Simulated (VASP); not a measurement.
Calculation: exact exchange on PBE orbitals, VASP's PBE PAW potentials (set 64) (plane waves; VASP 6.6.1).

The input files of a VASP run:

KPOINTS:
```
K-points
0
G
  4 4 4
```

POSCAR:
```
Ge
1.0
  0.0000000000   2.8290000000   2.8290000000
  2.8290000000   0.0000000000   2.8290000000
  2.8290000000   2.8290000000   0.0000000000
Ge
2
Cartesian
  0.0000000000   0.0000000000   0.0000000000
  1.4145000000   1.4145000000   1.4145000000
```

### INCAR
```
ENCUT = 500
LASPH = T   # aspherical one-centre terms
ISMEAR = 0   # Gaussian
ISYM = 3
LREAL = F
AEXX = 1.0
LWAVE = F
ALDAC = 0.0
GGA = PE
LHFCALC = T
AGGAC = 0.0
LCHARG = F
NELM = 1   # most electronic steps
PRECFOCK = Normal
EDIFF = 1E-8   # SCF stop (eV)
SYSTEM = Ge
PREC = Normal
SIGMA = 0.01   # width (eV)
ALGO = Eigenval
```

POTCAR, in this order: Ge_d_GW (PBE.64 set). Program: vasp_std. Read from the step before: WAVECAR.

The resulting files:

**OSZICAR**
```
       N       E                     dE             d eps       ncg     rms          rms(c)
EIG:   1    -0.163059875126E+02   -0.16306E+02    0.00000E+00     0   0.000E+00
   1 F= -.16305988E+02 E0= -.16305976E+02  d E =-.231226E-04
```

**OUTCAR**
```
------------------------ aborting loop because EDIFF is reached ----------------------------------------
  volume of cell :       45.28
      direct lattice vectors                 reciprocal lattice vectors
     0.000000000  2.829000000  2.829000000    -0.176740898  0.176740898  0.176740898
     2.829000000  0.000000000  2.829000000     0.176740898 -0.176740898  0.176740898
     2.829000000  2.829000000  0.000000000     0.176740898  0.176740898 -0.176740898
 POSITION                                       TOTAL-FORCE (eV/Angst)
 -----------------------------------------------------------------------------------
      0.00000      0.00000      0.00000        -0.000000     -0.000000     -0.000000
      1.41450      1.41450      1.41450         0.000000      0.000000      0.000000
 -----------------------------------------------------------------------------------
    total drift:                                0.000000      0.000000      0.000000
  FREE ENERGIE OF THE ION-ELECTRON SYSTEM (eV)
  ---------------------------------------------------
  free  energy   TOTEN  =       -16.3059875126 eV

  energy  without entropy=      -16.3059643900  energy(sigma->0) =      -16.30597595

  exchange ACFDT corr.  =        -0.00182461  see jH, gK, PRB 81, 115126
```
(Selected blocks of OUTCAR.)

The energy is the Hartree–Fock energy on fixed PBE orbitals and holds no correlation energy.

The compound is Ge in the diamond structure. The cell was not relaxed at this level. The k-mesh is coarse (spacing up to 0.48 per Å, 2π included), so the numbers may not be converged in it.
